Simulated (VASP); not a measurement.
Here is the system:

```
CELL_PARAMETERS angstrom
      1.84990    -3.20411     0.00000
      1.84990     3.20411     0.00000
      0.00000     0.00000     6.80414
ATOMIC_POSITIONS crystal
  Sn 0.00000 0.00000 0.02939
  S  0.33333 0.66667 0.21737
  S  0.66667 0.33333 0.78263
```

The numbers are results of PBE GGA, VASP's PBE PAW potentials (set 64) (plane waves; VASP), not measurements. Numerical set-up: 480 eV cut-off, 8×8×4 Γ-centred mesh, Gaussian smearing of 0.050 eV, potentials Sn_d S.

Without a dispersion term in the relaxation, distances and binding between the weakly bound layers, chains or molecules are unreliable, and so is what depends on them.

### Question
Predict the energy per atom (σ→0), largest force.

### Answer

```yaml
energy per atom (σ→0): -4.295 eV/atom
largest_force: 0.13011 Ry/bohr
```

The absolute energy has meaning only against runs of the same code, potentials and settings.

The compound is SnS2 in the 1T layered structure. This cell was strained or had an atom moved on purpose.
